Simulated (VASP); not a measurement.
# RbAgBr2 (alpha-NaFeO2 type (invented)) in VASP: further runs, part 2 of 2

VASP 6.6.1.

**3. Single point, LDA (strain xx of +0.005, then relaxed in part)**

INCAR

```
ALGO = Normal
EDIFF = 1E-7
ENCUT = 520
GGA = CA
ISIF = 2
ISMEAR = 0
LASPH = True
LCHARG = True
LELF = True
LREAL = False
LVHAR = True
LWAVE = False
NBANDS = 25
NELM = 80
PREC = Accurate
SIGMA = 0.01
```

KPOINTS

```
k-points
0
Gamma
  6 6 6
```

POSCAR

```
RbAgBr2
1.0
    2.1546685298      1.2378094087      7.0274466578
   -2.1546685298      1.2378094087      7.0274466578
    0.0000000000     -2.4756188173      7.0274466578
Rb Ag Br
1 1 2
Direct
    1.0000000000      0.0000000000      0.0000000000
    0.5000000000      0.5000000000      0.5000000000
    0.2327617972      0.2327617972      0.2309797460
    0.7672382028      0.7672382028      0.7690202540
```

Potentials or basis: VASP PAW LDA potentials, release 64 (Rb_sv, Ag, Br).

Run with:

```bash
cat potpaw_LDA.64/Rb_sv/POTCAR potpaw_LDA.64/Ag/POTCAR potpaw_LDA.64/Br/POTCAR > POTCAR
mpirun -np 1 vasp_std > vasp.out
```

OUTCAR:

```text
EDIFF = 1E-7
   ENCUT = 520
   GGA = CA
   ISIF = 2
   ISMEAR = 0
   LASPH = True
   LREAL = False
   NELM = 80
   PREC = Accurate

 ion  position               nearest neighbor table
   1  0.000  0.000  0.000-   4 3.27   3 3.27   4 3.27   4 3.27   3 3.27   3 3.27   2 4.30   2 4.30
                             2 4.30   2 4.30   2 4.30   2 4.30
   2  0.500  0.500  0.500-   3 2.83   4 2.83   3 2.84   3 2.84   4 2.84   4 2.84   1 4.30   1 4.30
                             1 4.30   1 4.30   1 4.30   1 4.30
   3  0.233  0.233  0.231-   2 2.83   2 2.84   2 2.84   1 3.27   1 3.27   1 3.27
   4  0.767  0.767  0.769-   2 2.83   2 2.84   2 2.84   1 3.27   1 3.27   1 3.27

  LATTYP: Found a base centered monoclinic cell.
 ALAT       =     7.4268564520
 B/A-ratio  =     0.5802370205
 C/A-ratio  =     1.0032173580
 COS(beta)  =    -0.3322643201

  Lattice vectors:

 A1 = (   2.1546685298,   3.7134282260,   0.0000000000)
 A2 = (  -2.1546685298,   3.7134282260,   0.0000000000)
 A3 = (   0.0000000000,  -2.4756188173,   7.0274466578)

Analysis of symmetry for initial positions (statically):
=====================================================================
 Subroutine PRICEL returns:
 Original cell was already a primitive cell.

 Routine SETGRP: Setting up the symmetry group for a
 base centered monoclinic supercell.

 Subroutine GETGRP returns: Found  4 space group operations
 (whereof  4 operations were pure point group operations)
 out of a pool of  4 trial point group operations.

The static configuration has the point symmetry C_2h.

Analysis of symmetry for dynamics (positions and initial velocities):
=====================================================================
 Subroutine PRICEL returns:
 Original cell was already a primitive cell.

 Routine SETGRP: Setting up the symmetry group for a
 base centered monoclinic supercell.

 Subroutine GETGRP returns: Found  4 space group operations
 (whereof  4 operations were pure point group operations)
 out of a pool of  4 trial point group operations.

The dynamic configuration has the point symmetry C_2h.

 Subroutine INISYM returns: Found  4 space group operations
 (whereof  4 operations are pure point group operations),
 and found     1 'primitive' translations

----------------------------------------------------------------------------------------

                                     Primitive cell

  volume of cell :     112.4561

  direct lattice vectors                    reciprocal lattice vectors
     2.154668530  1.237809409  7.027446658     0.232054255  0.134646469  0.047433065
    -2.154668530  1.237809409  7.027446658    -0.232054255  0.134646469  0.047433065
     0.000000000 -2.475618817  7.027446658     0.000000000 -0.269292939  0.047433065

  length of vectors
     7.453842978  7.453842978  7.450751308     0.272449527  0.272449527  0.273438444

  position of ions in fractional coordinates (direct lattice)
     0.000000000  0.000000000  0.000000000
     0.500000000  0.500000000  0.500000000
     0.232761797  0.232761797  0.230979746
     0.767238203  0.767238203  0.769020254

  ion indices of the primitive-cell ions
   primitive index   ion index
                 1           1
                 2           2
                 3           3
                 4           4

----------------------------------------------------------------------------------------

 KPOINTS: k-points

Automatic generation of k-mesh.
 Grid dimensions read from file:
 generate k-points for:    6    6    6

 Generating k-lattice:

  Cartesian coordinates                     Fractional coordinates (reciprocal lattice)
     0.038675709  0.022441078  0.007905511     0.166666667  0.000000000  0.000000000
    -0.038675709  0.022441078  0.007905511     0.000000000  0.166666667  0.000000000
     0.000000000 -0.044882156  0.007905511    -0.000000000 -0.000000000  0.166666667

  Length of vectors
     0.045408254  0.045408254  0.045573074

  Shift w.r.t. Gamma in fractional coordinates (k-lattice)
     0.000000000  0.000000000  0.000000000

 Subroutine IBZKPT returns following result:
 ===========================================

 Found     68 irreducible k-points:

 Following reciprocal coordinates:
            Coordinates               Weight
  0.000000  0.000000  0.000000      1.000000
  0.166667 -0.000000 -0.000000      4.000000
  0.333333 -0.000000 -0.000000      4.000000
  0.500000 -0.000000 -0.000000      2.000000
  0.166667  0.166667  0.000000      2.000000
  0.333333  0.166667 -0.000000      4.000000
[... 16 lines left out ...]
 -0.333333  0.166667  0.166667      4.000000
 -0.166667  0.166667  0.166667      4.000000
 [... further k-points ...]
   k-points           NKPTS =     68   k-points in BZ     NKDIM =     68   number of bands    NBANDS=     25
   number of dos      NEDOS =    301   number of ions     NIONS =      4
   total plane-waves  NPLWV = 175616
   dimension x,y,z NGX =    56 NGY =   56 NGZ =   56
   dimension x,y,z NGXF=   112 NGYF=  112 NGZF=  112
   ions per type =               1   1   2
   NGX,Y,Z   is equivalent  to a cutoff of  12.49, 12.49, 12.50 a.u.
   NGXF,Y,Z  is equivalent  to a cutoff of  24.98, 24.98, 24.99 a.u.
 SYSTEM =  unknown system
   PREC   = accura    normal or accurate (medium, high low for compatibility)
   ISTART =      0    job   : 0-new  1-cont  2-samecut
   ICHARG =      2    charge: 1-file 2-atom 10-const
   ISPIN  =      1    spin polarized calculation?
   LNONCOLLINEAR =      F non collinear calculations
   LSORBIT =      F    spin-orbit coupling
   LASPH  =      T    aspherical Exc in radial PAW
   ENCUT  =  520.0 eV  38.22 Ry    6.18 a.u.  13.86 13.86 13.85*2*pi/ulx,y,z
   NELM   =     80;   NELMIN=  2; NELMDL= -5     # of ELM steps
   EDIFF  = 0.1E-06   stopping-criterion for ELM
   LREAL  =      F    real-space projection
   EDIFFG = 0.1E-05   stopping-criterion for IOM
   NSW    =      0    number of steps for IOM
   IBRION =     -1    ionic relax: 0-MD 1-quasi-New 2-CG
   NFREE  =      0    steps in history (QN), initial steepest desc. (CG)
   ISIF   =      2    stress and relaxation
   ISYM   =      2    0-nonsym 1-usesym 2-fastsym
   POTIM  = 0.5000    time-step for ionic-motion
   TEBEG  =    0.0;   TEEND  =   0.0 temperature during run
   PSTRESS=    0.0 pullay stress
   NELECT =      34.0000    total number of electrons
   NUPDOWN=      -1.0000    fix difference up-down
   EMIN   =  10.00;   EMAX   =-10.00  energy-range for DOS
   EFERMI =   0.00;   METHOD = LEGACY
   ISMEAR =     0;   SIGMA  =   0.01  broadening in eV -4-tet -1-fermi 0-gaus
   EFERMI_NEDOS =   21; number of points for ismear=-14 and -15
   IALGO  =     38    algorithm
   IMIX   =      4    mixing-type and parameters
     AMIX     =   0.40;   BMIX     =  1.00
     AMIX_MAG =   1.60;   BMIX_MAG =  1.00
  volume/ion in A,a.u.               =      28.11       189.72
  Fermi-wavevector in a.u.,A,eV,Ry     =   1.098770  2.076374 16.426252  1.207295
  Thomas-Fermi vector in A             =   2.235153
   LORBIT       =      0    0 simple, 1 ext, 2 COOP (PROOUT), +10 PAW based schemes
   GGA     = CA    functional components
   LHFCALC =     F    Hartree Fock is set to
   AEXX    =    0.0000 exact exchange contribution
   IVDW    =     0    specifies the selected vdW correction
   LEPSILON=     F    determine dielectric tensor
   LRPA    =     F    only Hartree local field effects (RPA)
 non-spin polarized calculation
 Gauss-broadening in eV      SIGMA  =   0.01
  energy-cutoff  :      520.00
  volume of cell :      112.46
 maximum number of plane-waves:      3052
   NGX = 27   NGY = 27   NGZ = 27

 number of electron      33.9999997 magnetization

 Free energy of the ion-electron system (eV)
  ---------------------------------------------------
  ext. energy  EPLUGINS =         0.00000000
  ---------------------------------------------------
  free energy    TOTEN  =       -12.97917872 eV

  energy without entropy =      -12.97917872  energy(sigma->0) =      -12.97917872

 E-fermi :   1.7003     XC(G=0):  -9.3069

 val. band max:        1.5689128003   @ k =   0.5000   0.5000   0.5000
 cond. band min:       3.5113755613   @ k =   0.0000   0.0000   0.0000
 fundamental gap:      1.9424627609
 Fermi energy:         1.7002713977

 k-point     1 :       0.0000    0.0000    0.0000
  band No.  band energies     occupation
      1     -24.0250      2.00000
      2     -12.7238      2.00000
      3     -12.3756      2.00000
      4      -8.1224      2.00000
      5      -8.1206      2.00000
      6      -8.0779      2.00000
[... 661 lines left out ...]
     24       9.7111      0.00000
     25       9.9125      0.00000

 [... further k-points ...]
[... 5 lines left out ...]
  --------------------------------------------------------------------------------------
  -------------------------------------------------------------------------------------
  Total       -0.0904811     -0.0568916     -0.0339414      0.0000000     -0.0071933      0.0000000
  in kB       -1.2890957     -0.8105423     -0.4835671      0.0000000     -0.1024837      0.0000000
  external PRESSURE =      -0.8610684 kB  Pullay stress =       0.0000000 kB

 VOLUME and BASIS-vectors are now :
 -----------------------------------------------------------------------------
  energy-cutoff  :      520.00
  volume of cell :      112.46
      direct lattice vectors                 reciprocal lattice vectors
     2.154668530  1.237809409  7.027446658     0.232054255  0.134646469  0.047433065
    -2.154668530  1.237809409  7.027446658    -0.232054255  0.134646469  0.047433065
     0.000000000 -2.475618817  7.027446658     0.000000000 -0.269292939  0.047433065

 POSITION                                       TOTAL-FORCE (eV/Angst)
 -----------------------------------------------------------------------------------
      0.00000      0.00000      0.00000         0.000000      0.000000     -0.000000
      0.00000      0.00000     10.54117        -0.000000      0.000000      0.000000
      0.00000      0.00441      4.89464         0.000000      0.001329     -0.000982
      0.00000     -0.00441     16.18770         0.000000     -0.001329      0.000982
 -----------------------------------------------------------------------------------
    total drift:                                0.000000     -0.000000      0.000000

  FREE ENERGIE OF THE ION-ELECTRON SYSTEM (eV)
  ---------------------------------------------------
  free  energy   TOTEN  =       -12.9791787221 eV

  energy  without entropy=      -12.9791787221  energy(sigma->0) =      -12.97917872
```

Wall time 19 min (1 thread of AMD EPYC 7R43 (Zen 3), shared host); peak memory 0.43 GiB.

What came out:

| Quantity | Value |
| --- | --- |
| Free energy | -12.9792 eV |
| Pressure | -0.1 GPa |
| Band gap on the k mesh | 1.94 eV (least direct gap 2.10 eV) |

Caveat: the cell differs from its parent crystal (strain xx of +0.005, then relaxed in part).

**4. Single point, LDA**

This run uses another cell than the first one, of 27.97 Å³/atom.

INCAR is that of step 3.

KPOINTS

```
k-points
0
Gamma
  9 9 9
```

POSCAR

```
RbAgBr2
1.0
    2.1439487859      1.2378094087      7.0274466578
   -2.1439487859      1.2378094087      7.0274466578
    0.0000000000     -2.4756188173      7.0274466578
Rb Ag Br
1 1 2
Direct
    1.0000000000      0.0000000000      0.0000000000
    0.5000000000      0.5000000000      0.5000000000
    0.2322672203      0.2322672203      0.2322672203
    0.7677327797      0.7677327797      0.7677327797
```

Potentials or basis: VASP PAW LDA potentials, release 64 (Rb_sv, Ag, Br).

Run with:

```bash
cat potpaw_LDA.64/Rb_sv/POTCAR potpaw_LDA.64/Ag/POTCAR potpaw_LDA.64/Br/POTCAR > POTCAR
mpirun -np 1 vasp_std > vasp.out
```

OUTCAR:

```text
EDIFF = 1E-7
   ENCUT = 520
   GGA = CA
   ISIF = 2
   ISMEAR = 0
   LASPH = True
   LREAL = False
   NELM = 80
   PREC = Accurate

 ion  position               nearest neighbor table
   1  0.000  0.000  0.000-   4 3.27   3 3.27   4 3.27   4 3.27   3 3.27   3 3.27   2 4.30   2 4.30
                             2 4.30   2 4.30   2 4.30   2 4.30
   2  0.500  0.500  0.500-   3 2.84   4 2.84   3 2.84   3 2.84   4 2.84   4 2.84   1 4.30   1 4.30
                             1 4.30   1 4.30   1 4.30   1 4.30
   3  0.232  0.232  0.232-   2 2.84   2 2.84   2 2.84   1 3.27   1 3.27   1 3.27
   4  0.768  0.768  0.768-   2 2.84   2 2.84   2 2.84   1 3.27   1 3.27   1 3.27

  LATTYP: Found a trigonal (rhomboedric) cell.
 ALAT       =     7.4507513082
 COS(alpha) =     0.8344006324

  Lattice vectors:

 A1 = (   2.1439487859,   1.2378094087,   7.0274466578)
 A2 = (  -2.1439487859,   1.2378094087,   7.0274466578)
 A3 = (   0.0000000000,  -2.4756188173,   7.0274466578)

Analysis of symmetry for initial positions (statically):
=====================================================================
 Subroutine PRICEL returns:
 Original cell was already a primitive cell.

 Routine SETGRP: Setting up the symmetry group for a
 trigonal (rhombohedral) supercell.

 Subroutine GETGRP returns: Found 12 space group operations
 (whereof 12 operations were pure point group operations)
 out of a pool of 12 trial point group operations.

The static configuration has the point symmetry D_3d.

Analysis of symmetry for dynamics (positions and initial velocities):
=====================================================================
 Subroutine PRICEL returns:
 Original cell was already a primitive cell.

 Routine SETGRP: Setting up the symmetry group for a
 trigonal (rhombohedral) supercell.

 Subroutine GETGRP returns: Found 12 space group operations
 (whereof 12 operations were pure point group operations)
 out of a pool of 12 trial point group operations.

[... 117 lines left out ...]
   EMIN   =  10.00;   EMAX   =-10.00  energy-range for DOS
   EFERMI =   0.00;   METHOD = LEGACY
   ISMEAR =     0;   SIGMA  =   0.01  broadening in eV -4-tet -1-fermi 0-gaus
   EFERMI_NEDOS =   21; number of points for ismear=-14 and -15
   IALGO  =     38    algorithm
   IMIX   =      4    mixing-type and parameters
     AMIX     =   0.40;   BMIX     =  1.00
     AMIX_MAG =   1.60;   BMIX_MAG =  1.00
  volume/ion in A,a.u.               =      27.97       188.78
  Fermi-wavevector in a.u.,A,eV,Ry     =   1.100598  2.079829 16.480961  1.211316
  Thomas-Fermi vector in A             =   2.237012
   LORBIT       =      0    0 simple, 1 ext, 2 COOP (PROOUT), +10 PAW based schemes
   GGA     = CA    functional components
   LHFCALC =     F    Hartree Fock is set to
   AEXX    =    0.0000 exact exchange contribution
   IVDW    =     0    specifies the selected vdW correction
   LEPSILON=     F    determine dielectric tensor
   LRPA    =     F    only Hartree local field effects (RPA)
 non-spin polarized calculation
 Gauss-broadening in eV      SIGMA  =   0.01
  energy-cutoff  :      520.00
  volume of cell :      111.90
 maximum number of plane-waves:      3030
   NGX = 27   NGY = 27   NGZ = 27

 number of electron      33.9999997 magnetization

 Free energy of the ion-electron system (eV)
  ---------------------------------------------------
  ext. energy  EPLUGINS =         0.00000000
  ---------------------------------------------------
  free energy    TOTEN  =       -12.97943995 eV

  energy without entropy =      -12.97943995  energy(sigma->0) =      -12.97943995

 E-fermi :   1.7370     XC(G=0):  -9.3297

 val. band max:        1.6006228059   @ k =   0.4444   0.4444   0.4444
 cond. band min:       3.5642280051   @ k =   0.0000   0.0000   0.0000
 fundamental gap:      1.9636051993
 Fermi energy:         1.7370463497

 k-point     1 :       0.0000    0.0000    0.0000
  band No.  band energies     occupation
      1     -23.9858      2.00000
      2     -12.7006      2.00000
      3     -12.3531      2.00000
      4      -8.0804      2.00000
      5      -8.0804      2.00000
      6      -8.0369      2.00000
[... 661 lines left out ...]
     24      10.3803      0.00000
     25      10.3923      0.00000

 [... further k-points ...]
[... 5 lines left out ...]
  --------------------------------------------------------------------------------------
  -------------------------------------------------------------------------------------
  Total        0.0574982      0.0574982      0.0657493      0.0000000      0.0000000      0.0000000
  in kB        0.8232810      0.8232810      0.9414229      0.0000000      0.0000000      0.0000000
  external PRESSURE =       0.8626616 kB  Pullay stress =       0.0000000 kB

 VOLUME and BASIS-vectors are now :
 -----------------------------------------------------------------------------
  energy-cutoff  :      520.00
  volume of cell :      111.90
      direct lattice vectors                 reciprocal lattice vectors
     2.143948786  1.237809409  7.027446658     0.233214526  0.134646469  0.047433065
    -2.143948786  1.237809409  7.027446658    -0.233214526  0.134646469  0.047433065
     0.000000000 -2.475618817  7.027446658     0.000000000 -0.269292939  0.047433065

 POSITION                                       TOTAL-FORCE (eV/Angst)
 -----------------------------------------------------------------------------------
      0.00000      0.00000      0.00000        -0.000000      0.000000      0.000000
      0.00000      0.00000     10.54117         0.000000     -0.000000      0.000000
      0.00000      0.00000      4.89674        -0.000000     -0.000000     -0.003146
      0.00000      0.00000     16.18560        -0.000000      0.000000      0.003146
 -----------------------------------------------------------------------------------
    total drift:                               -0.000000     -0.000000      0.000000

  FREE ENERGIE OF THE ION-ELECTRON SYSTEM (eV)
  ---------------------------------------------------
  free  energy   TOTEN  =       -12.9794399468 eV

  energy  without entropy=      -12.9794399468  energy(sigma->0) =      -12.97943995
```

stdout:

```text
POSCAR found type information on POSCAR RbAgBr
 POSCAR found :  3 types and       4 ions
 scaLAPACK will be used
 LDA part: xc-table for (Slater(with rela. corr.)+CA(PZ))
 , standard interpolation
 POSCAR, INCAR and KPOINTS ok, starting setup
 FFT: planning ... GRIDC
 FFT: planning ... GRID_SOFT
 FFT: planning ... GRID
 WAVECAR not read
 entering main loop
```

It took 8.1 min on 1 thread of AMD EPYC 7R13 (Zen 3), shared host; peak memory 0.47 GiB.

Results:

```yaml
Free_energy: -12.9794 eV
Pressure: 0.1 GPa
Largest_force: 0.003 eV/Å
Band_gap_on_the_k_mesh: 1.96 eV (least direct gap 2.12 eV)
```

Forces on the atoms (eV/Å):
```
Rb   0.000  0.000  0.000
Ag   0.000  0.000  0.000
Br   0.000  0.000 -0.003
Br   0.000  0.000  0.003
```

Caveat: an odd mesh through Γ misses points on the zone boundary, where band edges can lie.

**5. Overview**

```csv
task,cell,k mesh,gap on the mesh (eV),pressure (GPa)
relaxation of the atoms,"atoms relaxed from a = 7.454, b = 7.454, c = 7.451 Å, angles 33.5, 33.5, 33.6°, 4 atoms",6 × 6 × 6,1.94,-0.1
single point,"a = 7.454, b = 7.454, c = 7.451 Å, angles 33.5, 33.5, 33.6°, 4 atoms",6 × 6 × 6,1.94,-0.1
single point,"a = 7.451 Å, angles 33.4°, 4 atoms",9 × 9 × 9,1.96,0.1
```

Alike in all rows: level LDA; potentials or basis VASP PAW LDA potentials, release 64 (Rb_sv, Ag, Br); no spin polarisation; cutoff (eV) 520; smearing gaussian 0.01 eV.

Caveats: an odd mesh through Γ misses points on the zone boundary, where band edges can lie (at least some runs).

Total energies depend on the potentials used, so only differences within one code and one set of settings carry meaning.
